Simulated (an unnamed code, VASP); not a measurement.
# Ta (generalised stacking fault on (110) of Ta): VASP beside the unnamed code

Aim: how closely do two programs agree when they are given the same cell, functional and k mesh? Of the first pair: The cell is taken from a series of runs on this material, whose earlier steps may have relaxed, scaled, displaced or heated it; both programs get it as it stands.

Method: plane waves, with VASP 6.6.1 beside it; PBEsol and PBE, in the unnamed code.

### Step 1. The starting structure

The cell holds 12 atoms: 12 Ta. Cell: a = 2.875 Å, b = 2.875 Å, c = 28.294 Å, α = 91.8°, β = 84.7°, γ = 109.5°. It derives from Ta. 48 atoms of Ta, stacked on (1 1 0); one fault a cell: the periodic image above is shifted rigidly by 2.636 A along the in-plane vector of length 2.875 A (1/2<111>); atoms relaxed along the normal alone with the MACE-MP-0b2 potential. Lattice constants are starting values near those of PBE. Folded to one surface cell (a quarter of the atoms). The structure's axis is c.

### Step 2. VASP: single point, PBEsol

With cell and atoms fixed, the geometry can't cause a difference; cores, projectors, grids and the points listed under the comparison can.

Lines of VASP's logs that name or quote its potential files are left out.

File INCAR:

```
SYSTEM = Ta
PREC = Accurate
ENCUT = 400
EDIFF = 1E-06
NELM = 120
ISMEAR = -1
SIGMA = 0.1
LREAL = .FALSE.
ALGO = Normal
GGA = PS
NBANDS = 81
LASPH = .TRUE.
LORBIT = 11
LWAVE = .FALSE.
LCHARG = .FALSE.
ISIF = 2
GGA_COMPAT = .FALSE.
KPAR = 2
```

File POSCAR:

```
Ta
1.0
    2.8752000000      0.0000000000      0.0000000000
   -0.9584000000      2.7107700000      0.0000000000
    2.6356000000      0.0000000000     28.1711300000
Ta
12
Direct
    0.8370400000      0.0000000000      0.1777800000
    0.2608300000      0.5000000000      0.2609200000
    0.6844900000      0.0000000000      0.3441900000
    0.1081000000      0.5000000000      0.4275300000
    0.5317200000      0.0000000000      0.5108500000
    0.9553500000      0.5000000000      0.5941600000
    0.3789800000      0.0000000000      0.6774800000
    0.8026100000      0.5000000000      0.7607900000
    0.2262300000      0.0000000000      0.8441100000
    0.6498400000      0.5000000000      0.9274500000
    0.0735000000      0.0000000000      0.0107200000
    0.4972900000      0.5000000000      0.0938600000
```

File KPOINTS:

```
Automatic mesh
0
Gamma
10 10 1
0 0 0
```

PAW data sets: Ta_pv (PBE family, release 64).

Run with:

```bash
$ mpirun -np 2 vasp_std
```

Numbers of over 12 decimals in the logs are rounded to 6 here.

The program printed:

```text
[banner, memory and clock lines left out]
running    2 mpi-ranks, on    1 nodes
 distrk:  each k-point on    1 cores,    2 groups
 distr:  one band on    1 cores,    1 groups

 POSCAR found type information on POSCAR Ta
 POSCAR found :  1 types and      12 ions
|                                                                             |
|               ----> ADVICE to this user running VASP <----                  |
|                                                                             |
|     You enforced a specific xc type in the INCAR file but a different       |
|     [... a line on the potential file left out ...]
|     I HOPE YOU KNOW WHAT YOU ARE DOING!                                     |
|                                                                             |

 LDA part: xc-table for (Slater+PW92), standard interpolation
 POSCAR, INCAR and KPOINTS ok, starting setup
 FFT: planning ... GRIDC
 FFT: planning ... GRID_SOFT
 FFT: planning ... GRID
 WAVECAR not read
 entering main loop
       N       E                     dE             d eps       ncg     rms          rms(c)
DAV:   1     0.127359293286E+04    0.12736E+04   -0.62516E+04  8440   0.141E+03
DAV:   2    -0.876641475471E+02   -0.13613E+04   -0.13223E+04  9030   0.466E+02
DAV:   3    -0.154940598134E+03   -0.67276E+02   -0.63396E+02 10451   0.903E+01
DAV:   4    -0.156951943473E+03   -0.20113E+01   -0.19672E+01  9920   0.138E+01
DAV:   5    -0.157025700921E+03   -0.73757E-01   -0.73515E-01 10736   0.214E+00    0.467E+01
DAV:   6    -0.152293751571E+03    0.47319E+01   -0.64043E+00  9824   0.114E+01    0.226E+01
DAV:   7    -0.317824832509E+03   -0.16553E+03   -0.78076E+02 12751   0.116E+02    0.468E+01
DAV:   8    -0.144058463466E+03    0.17377E+03   -0.54050E+02 11828   0.326E+01    0.127E+01
DAV:   9    -0.150240152731E+03   -0.61817E+01   -0.80538E+01 10791   0.158E+01    0.241E+00
DAV:  10    -0.150689135440E+03   -0.44898E+00   -0.62315E+00 10496   0.648E+00    0.128E+00
DAV:  11    -0.150722468814E+03   -0.33333E-01   -0.68922E-01 10336   0.385E+00    0.132E+00
DAV:  12    -0.150667295833E+03    0.55173E-01   -0.28657E-01 10560   0.243E+00    0.595E-01
DAV:  13    -0.150666430943E+03    0.86489E-03   -0.24262E-02 10056   0.768E-01    0.329E-01
DAV:  14    -0.150668045862E+03   -0.16149E-02   -0.24566E-02 10440   0.782E-01    0.273E-01
DAV:  15    -0.150665666427E+03    0.23794E-02   -0.92043E-03 10488   0.559E-01    0.107E-01
DAV:  16    -0.150665481493E+03    0.18493E-03   -0.32396E-03 11096   0.248E-01    0.592E-02
DAV:  17    -0.150665416626E+03    0.64867E-04   -0.50474E-04 10256   0.116E-01    0.363E-02
DAV:  18    -0.150665400698E+03    0.15928E-04   -0.13328E-04 10656   0.657E-02    0.136E-02
DAV:  19    -0.150665406722E+03   -0.60235E-05   -0.77937E-05 10280   0.400E-02    0.153E-02
DAV:  20    -0.150665401895E+03    0.48265E-05   -0.10422E-05  7864   0.102E-02    0.850E-03
DAV:  21    -0.150665399277E+03    0.26182E-05   -0.42524E-06  5960   0.963E-03    0.404E-03
DAV:  22    -0.150665399018E+03    0.25865E-06   -0.10617E-06  5792   0.380E-03
   1 F= -.15066540E+03 E0= -.15040508E+03  d E =-.520643E+00
```

Parts of OUTCAR (step 2):

```text
ion  position               nearest neighbor table
   1  0.837  0.000  0.178-  12 2.82   2 2.87   2 2.87  12 2.98  12 3.20   2 3.32   2 3.32  12 3.48

  LATTYP: Found a triclinic cell.
 ALAT       =     4.6951850819
 B/A-ratio  =     0.6123731189
 C/A-ratio  =     6.0002211646
 COS(alpha) =     0.0028349461
 COS(beta)  =     0.0069441792
 COS(gamma) =     0.8164967631

 Subroutine GETGRP returns: Found  2 space group operations
 (whereof  1 operations were pure point group operations)

The static configuration has the point symmetry C_1 .
 The point group associated with its full space group is S_2 .

 Found     52 irreducible k-points:

   k-points           NKPTS =     52   k-points in BZ     NKDIM =     52   number of bands    NBANDS=     81

   dimension x,y,z NGX =    20 NGY =   20 NGZ =  192
   dimension x,y,z NGXF=    40 NGYF=   40 NGZF=  384

   ENCUT  =  400.0 eV  29.40 Ry    5.42 a.u.   4.69  4.69 46.14*2*pi/ulx,y,z

   NELECT =     132.0000    total number of electrons

 k-points in reciprocal lattice and weights: Automatic mesh
   0.00000000  0.00000000  0.00000000       0.010
   0.10000000  0.00000000 -0.00000000       0.020
   0.20000000  0.00000000 -0.00000000       0.020
   0.30000000 -0.00000000  0.00000000       0.020
   0.40000000  0.00000000  0.00000000       0.020
   0.50000000 -0.00000000 -0.00000000       0.010
   0.00000000  0.10000000  0.00000000       0.020
   0.10000000  0.10000000 -0.00000000       0.020
   0.20000000  0.10000000 -0.00000000       0.020
[...]
0.40000000  0.50000000  0.00000000       0.020
   0.50000000  0.50000000 -0.00000000       0.010

 average (electrostatic) potential at core
       1 -36.4519       2 -36.4334       3 -36.4310       4 -36.4329       5 -36.4319
       6 -36.4322       7 -36.4322       8 -36.4319       9 -36.4329      10 -36.4310
      11 -36.4334      12 -36.4519

 E-fermi :   5.2003

 k-point     1 :       0.0000    0.0000    0.0000
  band No.  band energies     occupation
    ...
     57       5.1178      1.39025
     58       5.1715      1.14294
     59       5.1951      1.02560
     60       5.2080      0.96157
     61       5.2405      0.80146
     62       5.5176      0.08040
     63       5.5548      0.05610
     64       5.6735      0.01746
     65       5.7222      0.01076
     66       5.8190      0.00410
    ...

 k-point     2 :       0.1000    0.0000   -0.0000
  band No.  band energies     occupation
    ...
     58       4.8834      1.91924
     59       4.9229      1.88252
     60       5.1253      1.35828
     61       5.2056      0.97327
     62       5.2455      0.77744
     63       5.3471      0.37454
     64       5.5211      0.07771
     65       5.5333      0.06908
     66       5.5761      0.04556
     67       5.6379      0.02484
    ...

 k-point     3 :       0.2000    0.0000   -0.0000
  band No.  band energies     occupation
    ...
     65       5.0198      1.71742
     66       5.1104      1.42146
     67       5.1687      1.15642
     68       5.2173      0.91496
     69       5.2829      0.60902
     70       5.3418      0.39089
     71       5.3920      0.25629
     72       5.4933      0.10132
     73       7.2423      0.00000
     74       7.3424      0.00000
    ...

  Total       -8.2312181     -8.0479976     -8.6040145     -0.3103517      0.0342904      0.5310423
  in kB      -60.0633693    -58.7264057    -62.7836728     -2.2646429      0.2502180      3.8750269
  external PRESSURE =     -60.5244826 kB  Pullay stress =       0.0000000 kB

  energy-cutoff  :      400.00
  volume of cell :      219.57
      direct lattice vectors                 reciprocal lattice vectors
     2.875200000  0.000000000  0.000000000     0.347801892  0.122966291 -0.032539222
    -0.958400000  2.710770000  0.000000000     0.000000000  0.368898874  0.000000000
     2.635600000  0.000000000 28.171130000     0.000000000  0.000000000  0.035497334

 POSITION                                       TOTAL-FORCE (eV/Angst)
 -----------------------------------------------------------------------------------
      2.87521      0.00000      5.00826         0.333587      0.141172      0.008561
      0.95842      1.35539      7.35041        -0.048612     -0.053504     -0.000556
      2.87519      0.00000      9.69622         0.002861      0.016095      0.000581
      0.95841      1.35539     12.04400         0.007342     -0.005070      0.000142
      2.87520      0.00000     14.39122        -0.002471     -0.001601     -0.000375
      3.83359      1.35539     16.73816         0.002948      0.001626     -0.000281
      2.87521      0.00000     19.08538        -0.002948     -0.001626      0.000281
      3.83360      1.35539     21.43231         0.002471      0.001601      0.000375
      2.87519      0.00000     23.77953        -0.007342      0.005070     -0.000142
      3.83361      1.35539     26.12731        -0.002861     -0.016095     -0.000581
      0.23958      0.00000      0.30199         0.048612      0.053504      0.000556
      1.19799      1.35539      2.64414        -0.333587     -0.141172     -0.008561
 -----------------------------------------------------------------------------------
    total drift:                               -0.000031     -0.000043      0.000175

  FREE ENERGIE OF THE ION-ELECTRON SYSTEM (eV)
  ---------------------------------------------------
  free  energy   TOTEN  =      -150.6653990182 eV

  energy  without entropy=     -150.1447562534  energy(sigma->0) =     -150.40507764

 total charge
# of ion       s       p       d       tot
------------------------------------------
    1        0.367   6.167   2.368   8.902
    2        0.367   6.168   2.370   8.905
    3        0.367   6.168   2.368   8.903
    4        0.367   6.168   2.367   8.902
    5        0.367   6.168   2.368   8.903
    6        0.367   6.168   2.368   8.903
    7        0.367   6.168   2.368   8.903
    8        0.367   6.168   2.368   8.903
    9        0.367   6.168   2.367   8.902
   10        0.367   6.168   2.368   8.903
   11        0.367   6.168   2.370   8.905
   12        0.367   6.167   2.368   8.902
--------------------------------------------------
tot          4.403  74.018  28.417 106.837

[... 3 further parts left out ...]
```

The run ends at a pressure of -6.05 GPa, with forces up to 0.36 eV/Å.

### Step 3. The unnamed code: single point, PBEsol

The unnamed code runs on its default PAW (the set named soft_2) files.

The same cell, functional, mesh and smearing now go to the unnamed code, which takes its cutoff from its data sets.

File input.yaml:

```yaml
crystal:
  lattice:
    - [2.8752, 0.0, 0.0]
    - [-0.9584, 2.71077, 0.0]
    - [2.6356, 0.0, 28.17113]
  atoms:
    - { symbol: Ta, position: [0.83704, 0.0, 0.17778] }
    - { symbol: Ta, position: [0.26083, 0.5, 0.26092] }
    - { symbol: Ta, position: [0.68449, 0.0, 0.34419] }
    - { symbol: Ta, position: [0.1081, 0.5, 0.42753] }
    - { symbol: Ta, position: [0.53172, 0.0, 0.51085] }
    - { symbol: Ta, position: [0.95535, 0.5, 0.59416] }
    - { symbol: Ta, position: [0.37898, 0.0, 0.67748] }
    - { symbol: Ta, position: [0.80261, 0.5, 0.76079] }
    - { symbol: Ta, position: [0.22623, 0.0, 0.84411] }
    - { symbol: Ta, position: [0.64984, 0.5, 0.92745] }
    - { symbol: Ta, position: [0.0735, 0.0, 0.01072] }
    - { symbol: Ta, position: [0.49729, 0.5, 0.09386] }
kpoints:
  mp_grid: { grid: [10, 10, 1] }
hamiltonian:
  xc: pbesol
scf:
  occupations: { method: fermi_dirac, width: 0.1 }
output:
  forces: true
```

Run with:

```bash
$ dft run input.yaml --threads 6 --pin off --max-ram 102400MiB --backend cuda --events-out ev --progress --plain --runs-dir out
```

The program printed:

```text
Engine: dft, x86_64-unknown-linux-gnu
Pseudopotentials: kind: paw
Pseudopotential: Ta, paw, valence charge 13, recommended cutoff 420 eV (normal), Ta.paw
Functional definition: PBEsol
  exchange = pbesol_x
  correlation = pbesol_c
device memory: the entry about to start is reckoned to put 10.0 GiB on a device that reports 70.1 GiB free
GPU FFT provider: cuFFT
GPU libraries: cuBLAS 13.8.2, cuFFT 12.4.0, cuSOLVER 12.3.4
Crystal: 12 atoms, lattice volume = 219.566 Å³
Basis set: ecut = 420 eV, 4301 PW (Γ), exchange–correlation on 40×40×384 points (8 copies of the dense FFT grid, shifted against one another)
Bands: 94, of which v1, the nominal top of the filled ones, is band 78 counted from 1 (77 counted from 0)
Symmetry: 2 space group operations
Space group: P-1 (ITA 2), of the structure as read, at distance tolerance 6.0e-5 Å
k-points: 52 of 100
Non-local potential: Ta, projectors of the file, l = 0: 3, l = 1: 2, l = 2: 2, l = 3: 1
PAW form: soft (Blöchl's): semilocal exchange-correlation on the pseudo side does not see the compensation charge
PAW frozen core: Ta, regenerated for the run's functional, and the local potential with it (the file was generated under x = pbe(κ = 0.804, μ = 0.219515), c = pbe(β = 0.066725))
PAW one-centre angular grid: Ta, 590 points (default); XC on 64 Gauss nodes
Initial density: superposition of atomic densities (neutral atoms: chi_scale 0, normalization atom), corrected by the library's trained network
Initial wavefunctions: pseudopotential atomic-orbital guess
GPU buffer pool allocated for 76800 grid points (all kernels)
GPU transforms: local potential and band sums: pruned to the plane-wave sphere, on 20×20×192
Functional: x = pbesol(κ = 0.804, μ = 0.123457), c = pbesol(β = 0.046)
SCF iter   1: F=—  HF=-117678.033077 eV  |F-HF|=—  |Δ(HF+E_count)|=         —  Δρ=2.19e-3  dr2=4.88e-2  ethr=1.77e-3  ⟨swp⟩=5.5  Hψ=19275  notcnv=0
preconditioner: auto → Kerker (q_TF=auto, 2.577 Å⁻¹)  [metal: Δε(μ)=0.010 eV  Ē_g=4.191 eV  σ=0.100 eV  W_gap=0.02  n_scr=64 (ndim 8)  ℏωp=19.4 eV  f_vac=0.000  D(μ)=15.52/eV (n_scr^D=174)]
SCF iter   2: F=—  HF=-117678.032004 eV  |F-HF|=—  |Δ(HF+E_count)|=   1.07e-3  Δρ=1.26e-3  dr2=1.07e-2  ethr=3.13e-5  ⟨swp⟩=2.0  Hψ=6209  notcnv=0
SCF iter   3: F=—  HF=-117678.033220 eV  |F-HF|=—  |Δ(HF+E_count)|=   1.22e-3  Δρ=1.63e-4  dr2=6.22e-5  ethr=6.85e-6  ⟨swp⟩=1.0  Hψ=4888  notcnv=0
SCF iter   4: F=—  HF=-117678.033217 eV  |F-HF|=—  |Δ(HF+E_count)|=   2.29e-6  Δρ=2.00e-5  dr2=4.36e-7  ethr=3.98e-8  ⟨swp⟩=2.1  Hψ=6457  notcnv=0
iter 5 did not close the SCF: its close was put off for the readings that it lacked (scf_convergence_deferred on its scf_iter line)
SCF iter   5: F=-117678.033220 eV  HF=-117678.033220 eV  |F-HF|=6.23e-9  |Δ(HF+E_count)|=   3.18e-6  Δρ=4.94e-6  dr2=3.58e-8  ethr=2.80e-10  ⟨swp⟩=2.7  Hψ=8390  notcnv=0
SCF iter   6: F=-117678.033220 eV  HF=-117678.033220 eV  |F-HF|=6.40e-10  |Δ(HF+E_count)|=   5.53e-9  Δρ=6.15e-7  dr2=9.94e-10  ethr=2.29e-11  ⟨swp⟩=2.0  Hψ=15595  notcnv=0
SCF 1 converged in 6 iterations: F = -117678.033220 eV  dr2 = 9.94e-10
  greatest PAW one-centre occupation: 1.000 electrons in one spin orbital (limit 2), on the Ta atom at site 10 (counted from 0), in its partial waves of l = 0
SCF converged after 6 iterations
Free energy (F): -117678.033220 eV
Harris-Foulkes:  -117678.033220 eV  (|F-HF|=6.40e-10)
Internal energy: -117677.512840 eV  (E = F + TS)
E sigma→0 (E₀):  -117677.773030 eV
Entropy (-TS):   -0.520380 eV (-43.365 meV/atom)
Fermi energy:    18.147124 eV
--- Per-component energies (eV) ---
  E_band       = -1317.503730
  E_kinetic    = 4384.947245
  E_local      = -6709.132983  (includes V_loc(G=0)·N_el)
  E_nonlocal   = 207.896569
  E_hartree    = 2310.079525
  E_xc         = -2600.123550
  E_vxc        = -2440.915901  (∫ρ·V_xc dr)
  E_paw        = -99269.218892  (= ΣΔE_a)
  E_vpaw       = -1380.459648  (= ΣTr[D̂ρ^β])
  E_aug_tail   = 0.001540  (compensation charges beyond the density's cutoff)
  E_ewald      = -16004.526052
  E_core_change = 2.563758  (= ΣΔE_core)
  E_smearing   = -0.520380  (= −TS)
  E_closure    = -0.000000  (closes the sum)
  Σ components = -117678.033220   (vs F -117678.033220, Δ=0.00e0)
--- Forces (eV/Å), atoms counted from 1 ---
  atom   1  Ta     0.33389577     0.14089991     0.00813230
  atom   2  Ta    -0.04857644    -0.05370913    -0.00126527
  atom   3  Ta     0.00298211     0.01610518     0.00022689
  atom   4  Ta     0.00737864    -0.00501588     0.00005941
  atom   5  Ta    -0.00249577    -0.00158298    -0.00056546
  atom   6  Ta     0.00294602     0.00164354    -0.00054475
  atom   7  Ta    -0.00294602    -0.00164354     0.00054475
  atom   8  Ta     0.00249577     0.00158298     0.00056546
  atom   9  Ta    -0.00737864     0.00501588    -0.00005941
  atom  10  Ta    -0.00298211    -0.01610518    -0.00022689
  atom  11  Ta     0.04857644     0.05370913     0.00126527
  atom  12  Ta    -0.33389577    -0.14089991    -0.00813230
  max |Σ_I F_I| component: 0.00e0 eV/Å
```

It took 5 s on 1 × NVIDIA H100 80GB HBM3 with 6 threads of AMD EPYC 7R13 (Zen 3), shared host; peak memory 0.99 GiB.

### Step 4. Comparison

Known differences besides the potentials themselves: the data sets hold 156 valence electrons in the unnamed code (on its default PAW (the set named soft_2) files) and 132 in VASP; the cutoff is 420 eV in the unnamed code and 400 eV in VASP; the unnamed code makes its cores anew for this functional, VASP keeps those of its PBE data sets. Total energies have different zeros and are not compared.

Forces on 7 of the 12 atoms, those with the largest forces and the largest differences (eV/Å; atoms numbered as in POSCAR):

```csv
atom,"unnamed code x, y, z","VASP x, y, z"
Ta1,"0.334, 0.141, 0.008","0.334, 0.141, 0.009"
Ta2,"-0.049, -0.054, -0.001","-0.049, -0.054, -0.001"
Ta3,"0.003, 0.016, 0.000","0.003, 0.016, 0.001"
Ta9,"-0.007, 0.005, 0.000","-0.007, 0.005, 0.000"
Ta10,"-0.003, -0.016, 0.000","-0.003, -0.016, -0.001"
Ta11,"0.049, 0.054, 0.001","0.049, 0.054, 0.001"
Ta12,"-0.334, -0.141, -0.008","-0.334, -0.141, -0.009"
```

The forces differ by 0.2 meV/Å r.m.s., which is 0.3 % of the r.m.s. force of 0.087 eV/Å (both taken over all components).

### Step 5. The unnamed code: relaxation, PBE

The two programs are compared at the cell with which this relaxation starts, whose forces are those of its first step.

The structure compared here is the start of the unnamed-code relaxation; VASP solves that cell, so the two are compared at the walk's first step.

File input.yaml:

```yaml
crystal:
  lattice:
    - [2.8752, 0.0, 0.0]
    - [-0.9584, 2.71077, 0.0]
    - [1.6772, 0.0, 28.17113]
  atoms:
    - { symbol: Ta, position: [0.895, 0.0, 0.18] }
    - { symbol: Ta, position: [0.3465, 0.5, 0.26315] }
    - { symbol: Ta, position: [0.79808, 0.0, 0.34612] }
    - { symbol: Ta, position: [0.25002, 0.5, 0.42854] }
    - { symbol: Ta, position: [0.70178, 0.0, 0.51123] }
    - { symbol: Ta, position: [0.15336, 0.5, 0.59425] }
    - { symbol: Ta, position: [0.60486, 0.0, 0.67739] }
    - { symbol: Ta, position: [0.05642, 0.5, 0.76041] }
    - { symbol: Ta, position: [0.5082, 0.0, 0.8431] }
    - { symbol: Ta, position: [0.96012, 0.5, 0.92552] }
    - { symbol: Ta, position: [0.41172, 0.0, 0.00849] }
    - { symbol: Ta, position: [0.8632, 0.5, 0.09164] }
kpoints:
  mp_grid: { grid: [10, 10, 1] }
hamiltonian:
  xc: pbe
scf:
  occupations: { method: fermi_dirac, width: 0.1 }
output:
  forces: true
relax:
  f_tol: 0.05
  max_steps: 120
  constraints: [{ sites: [0, 1, 2, 3, 4, 5, 6, 7, 8, 9, 10, 11], fix: xy }]
```

The program printed:

```text
Warning: the atoms were moved onto the symmetric positions of the space group found under crystal.symmetry.tolerance 1.0e-5 (fractional; no operation is sought that the atoms, as they stand in a round, miss by more than twice it, and no atom is moved by as much as it), and the run uses the moved positions. Before a round's move an operation carried an atom to 2.88e-5 Å from where it should land, the largest such dist [...]
[...]
- { symbol: Ta, position: [0.250069, 0.5, 0.428448] }
    - { symbol: Ta, position: [0.701691, 0.0, 0.511392] }
    - { symbol: Ta, position: [0.153308, 0.5, 0.594331] }
    - { symbol: Ta, position: [0.604902, 0.0, 0.677309] }
    - { symbol: Ta, position: [0.056519, 0.5, 0.760248] }
    - { symbol: Ta, position: [0.508141, 0.0, 0.843192] }
    - { symbol: Ta, position: [0.959670, 0.5, 0.926300] }
    - { symbol: Ta, position: [0.411590, 0.0, 0.00870429] }
    - { symbol: Ta, position: [0.863145, 0.5, 0.091742] }
[key lines of the parts left out:]
SCF converged after 6 iterations
Free energy (F): -119186.917679 eV
Fermi energy:    18.348455 eV
```

Run time: 6.2 s. Hardware: 1 × NVIDIA H100 80GB HBM3 with 6 threads of AMD EPYC 7R13 (Zen 3), shared host; peak memory 1.1 GiB.

(Part 1 of 2 ends here.)

[Lines on the potential files, build, host, timing and source positions are cut from VASP's logs without a mark.]

[Logs are printed without paths, hosts, clocks, repeated set-up lines and the standing remarks that a program may print on its own settings, such as how far it seeks lower states.]

[Hosts, paths, dates, database ids (printed as entryN), source tags and the programs' standing remarks are cut or masked in the printed files.]

[VASP runs that did not converge can be left out without a line of their own.]
